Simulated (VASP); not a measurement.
All values below come from AM05 GGA, VASP's PBE PAW potentials (set 64) (plane waves; VASP 6.6.1).

A VASP calculation is set up with these files.

INCAR:
```
! general
SYSTEM  = NbC
PREC    = Accurate
ENCUT   = 520
LREAL   = .False.
LASPH   = .True.

! electronic loop
EDIFF   = 1E-7
NELM    = 100
ALGO    = Normal
LMAXMIX = 4

! smearing
ISMEAR  = 1
SIGMA   = 0.1

! functional
GGA     = AM

! ions
ISIF    = 2

! output
LWAVE   = .False.
LCHARG  = .False.
```

### KPOINTS
```
Automatic mesh
0
Gamma
14 14 14
0 0 0
```

### POSCAR
```
NbC
1
    0.0000000000     2.2204138512     2.2204138512
    2.2204138512     0.0000000000     2.2204138512
    2.2204138512     2.2204138512     0.0000000000
Nb C
1 1
Direct
  0.0000000000   0.0000000000   0.0000000000
  0.5000000000   0.5000000000   0.5000000000
```

POTCAR, in this order: Nb_sv C (PBE.64 set). Program: vasp_std.

**Question.** Estimate the energy per atom (σ→0), band gap (on the k-mesh).

**Answer.** 
The energy per atom (σ→0) is -10.705 eV/atom and the band gap (on the k-mesh) is none (metal, semimetal or under 0.01 eV).

OSZICAR:
```
...
DAV:   9    -0.214099106320E+02    0.18336E-02   -0.23682E-02  3744   0.109E+00    0.292E-01
DAV:  10    -0.214099666594E+02   -0.56027E-04   -0.12711E-03  3276   0.459E-01    0.897E-02
DAV:  11    -0.214098964982E+02    0.70161E-04   -0.54486E-04  3676   0.182E-01    0.268E-02
DAV:  12    -0.214098962619E+02    0.23635E-06   -0.31188E-05  3896   0.785E-02    0.643E-03
DAV:  13    -0.214098955259E+02    0.73600E-06   -0.29066E-06  3872   0.163E-02    0.255E-03
DAV:  14    -0.214098956772E+02   -0.15136E-06   -0.31799E-07  2604   0.101E-02    0.120E-03
DAV:  15    -0.214098956289E+02    0.48323E-07   -0.40732E-08  1668   0.333E-03
   1 F= -.21409896E+02 E0= -.21409597E+02  d E =-.895149E-03
```

The compound is NbC in the rock salt structure. It was relaxed first. The electron count is odd and the run is not spin-polarised, which forces a metal.
